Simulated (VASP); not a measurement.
Here is the system:

```
MgS
1.0
    3.69295     0.00000     0.00000
    0.00000     3.69295     0.00000
    0.00000     0.00000    30.73310
Mg S
6 6
Direct
  0.00000   0.50000   0.29173
  0.50000   0.00000   0.37031
  0.00000   0.50000   0.45822
  0.50000   0.00000   0.54178
  0.00000   0.50000   0.62969
  0.50000   0.00000   0.70827
  0.00000   0.50000   0.37335
  0.50000   0.00000   0.28477
  0.00000   0.50000   0.54301
  0.50000   0.00000   0.45699
  0.00000   0.50000   0.71523
  0.50000   0.00000   0.62665
```

All values below come from PBE GGA, VASP's PBE PAW potentials (set 64) (plane waves; VASP 6.6.1). Run with PREC = Normal, 400 eV cut-off, 6×6×1 Γ-centred mesh, Gaussian smearing of 0.050 eV, potentials Mg S.

Question: What does the run give for the energy per atom (σ→0)?

Answer: 
```json
{
 "energy per atom (σ→0)": "-4194 meV/atom"
}
```

The cell is a thin slab with vacuum, built from MgS (rock salt): (100) face.
